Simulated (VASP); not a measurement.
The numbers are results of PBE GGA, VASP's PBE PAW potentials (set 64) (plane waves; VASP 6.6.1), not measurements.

Input for VASP

File KPOINTS:
```
Automatic mesh
0
gamma
  8 8 8
0 0 0
```

POSCAR:
```
BPO4
1.0
 -2.2144391880   2.2144390871   3.3615657077
  2.2144391880  -2.2144390871   3.3615657077
  2.2144390871   2.2144391880  -3.3615657077
B P O
1 1 4
Direct
  0.7500000000   0.2500000000   0.5000000000
  0.0000000000   0.0000000000   0.0000000000
  0.3854132207   0.2590106257   0.3904622629
  0.8685483629   0.9949509579   0.6095377371
  0.0050490421   0.6145867793   0.8735974050
  0.7409893743   0.1314516371   0.1264025950
```

INCAR:
```
SYSTEM = BPO4
GGA = PE   # PBE
LEFG = .TRUE.
LWAVE = .FALSE.
ISIF = 2   # forces and stress, cell fixed
ENCUT = 520
LCHARG = .TRUE.
NELM = 100   # most electronic steps
ALGO = Normal   # blocked Davidson
EDIFF = 1E-7
LORBIT = 11
ISMEAR = -5   # tetrahedra, Bloechl
LASPH = .TRUE.   # aspherical one-centre terms
NEDOS = 601   # DOS grid
PREC = Accurate
LREAL = .FALSE.   # projection in real space or not
```

POTCAR, in this order: B P O (PBE.64 set). Program: vasp_std.

Output of the run:

OSZICAR:
```
       N       E                     dE             d eps       ncg     rms          rms(c)
DAV:   1     0.202508108709E+03    0.20251E+03   -0.17689E+04  3120   0.149E+03
DAV:   2    -0.397510290517E+02   -0.24226E+03   -0.23670E+03  4300   0.339E+02
DAV:   3    -0.503282972570E+02   -0.10577E+02   -0.10540E+02  3740   0.788E+01
DAV:   4    -0.504466811106E+02   -0.11838E+00   -0.11817E+00  3760   0.909E+00
DAV:   5    -0.504487141417E+02   -0.20330E-02   -0.20325E-02  3608   0.121E+00    0.231E+01
DAV:   6    -0.457227122583E+02    0.47260E+01   -0.18200E+01  3500   0.307E+01    0.111E+01
DAV:   7    -0.457424373789E+02   -0.19725E-01   -0.65601E-01  3688   0.576E+00    0.373E+00
DAV:   8    -0.457443264190E+02   -0.18890E-02   -0.27302E-02  3620   0.156E+00    0.111E+00
DAV:   9    -0.457485741985E+02   -0.42478E-02   -0.89396E-03  3600   0.875E-01    0.254E-01
DAV:  10    -0.457489122654E+02   -0.33807E-03   -0.47700E-04  3712   0.167E-01    0.109E-01
DAV:  11    -0.457489926271E+02   -0.80362E-04   -0.10449E-04  3700   0.917E-02    0.164E-02
DAV:  12    -0.457489946579E+02   -0.20307E-05   -0.48060E-06  3560   0.170E-02    0.619E-03
DAV:  13    -0.457489966567E+02   -0.19989E-05   -0.18859E-06  3612   0.116E-02    0.359E-03
DAV:  14    -0.457489967451E+02   -0.88371E-07   -0.65634E-08  2460   0.219E-03
   1 F= -.45748997E+02 E0= -.45748997E+02  d E =0.000000E+00
```

**OUTCAR**
```
------------------------ aborting loop because EDIFF is reached ----------------------------------------
  FORCE on cell =-STRESS in cart. coord.  units (eV):
  Direction    XX          YY          ZZ          XY          YZ          ZX
  --------------------------------------------------------------------------------------
  Total        0.0534312      0.0534312     -0.0512980     -0.0000002      0.0000000      0.0000000
  in kB        1.2983031      1.2983031     -1.2464713     -0.0000046      0.0000000      0.0000000
  external PRESSURE =       0.4500449 kB  Pullay stress =       0.0000000 kB
  volume of cell :       65.94
      direct lattice vectors                 reciprocal lattice vectors
    -2.214439188  2.214439087  3.361565708    -0.000000005  0.225790807  0.148740213
     2.214439188 -2.214439087  3.361565708     0.225790807  0.000000005  0.148740213
     2.214439087  2.214439188 -3.361565708     0.225790802  0.225790812  0.000000000
 POSITION                                       TOTAL-FORCE (eV/Angst)
 -----------------------------------------------------------------------------------
     -0.00000      2.21444      1.68078        -0.000000     -0.000000     -0.000000
      0.00000      0.00000      0.00000        -0.000000     -0.000000      0.000000
      0.58474      1.14457      0.85371        -0.005355     -0.001282     -0.013620
      1.62970      1.06987      4.21527         0.005355      0.001282     -0.013620
      3.28431      0.58474     -0.85371         0.001282     -0.005355      0.013620
     -1.06987      1.62970      2.50786        -0.001282      0.005355      0.013620
 -----------------------------------------------------------------------------------
    total drift:                               -0.000001     -0.000000     -0.000000
  FREE ENERGIE OF THE ION-ELECTRON SYSTEM (eV)
  ---------------------------------------------------
  free  energy   TOTEN  =       -45.7489967451 eV

  energy  without entropy=      -45.7489967451  energy(sigma->0) =      -45.74899675

 total charge

# of ion       s       p       d       tot
------------------------------------------
    1        0.639   1.285   0.000   1.923
    2        0.899   1.492   0.000   2.390
    3        1.556   3.685   0.000   5.241
    4        1.556   3.685   0.000   5.241
    5        1.556   3.685   0.000   5.241
    6        1.556   3.685   0.000   5.241
--------------------------------------------------
tot          7.760  17.517   0.000  25.277

 Electric field gradients after diagonalization (V/A^2)
 (convention: |V_zz| > |V_xx| > |V_yy|)
----------------------------------------------------------------------
 ion       V_xx      V_yy      V_zz     asymmetry (V_yy - V_xx)/ V_zz
----------------------------------------------------------------------
   1       0.356     0.354    -0.709       0.003
   2       2.277     2.277    -4.554       0.000
   3     -82.347   -42.732   125.079       0.317
   4     -82.347   -42.731   125.077       0.317
   5     -82.347   -42.732   125.078       0.317
   6     -82.347   -42.731   125.077       0.317
```
(Selected blocks of OUTCAR.)

The compound is BPO4 in the sg82 structure. It was relaxed first, which changed the volume by +5 %.
